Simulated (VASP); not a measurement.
Li₂S (antifluorite) relaxed at rising pressure, in one space group throughout; other phases were not tried. The pressures are those reached. All values below come from PBEsol GGA, VASP's PBE PAW potentials (set 64) (plane waves; VASP).

```tsv
P (GPa)	V (Å³/atom)	k-mesh
-0.03	15.066	7×7×7
4.95	13.675	7×7×7
10.03	12.712	7×7×7
20.10	11.427	7×7×7
30.11	10.561	8×8×8
```

A change of mesh leaves a small step in the series.

Task: Fit an equation of state and predict the volume at 45.07 GPa.

Result: Least squares on the third-order Birch-Murnaghan form, P = (3B0/2)(y⁷ − y⁵)[1 + (3/4)(B′ − 4)(y² − 1)] with y = (V0/V)^(1/3), gives V0 = 15.056 Å³/atom, B0 = 43 GPa and B′ = 3.9, and so 9.645 Å³/atom. The run gave 9.641 Å³/atom, -0.0 % from the fit.

Pressures at which the relaxation failed are left out.

The compound is Li2S in the antifluorite structure.
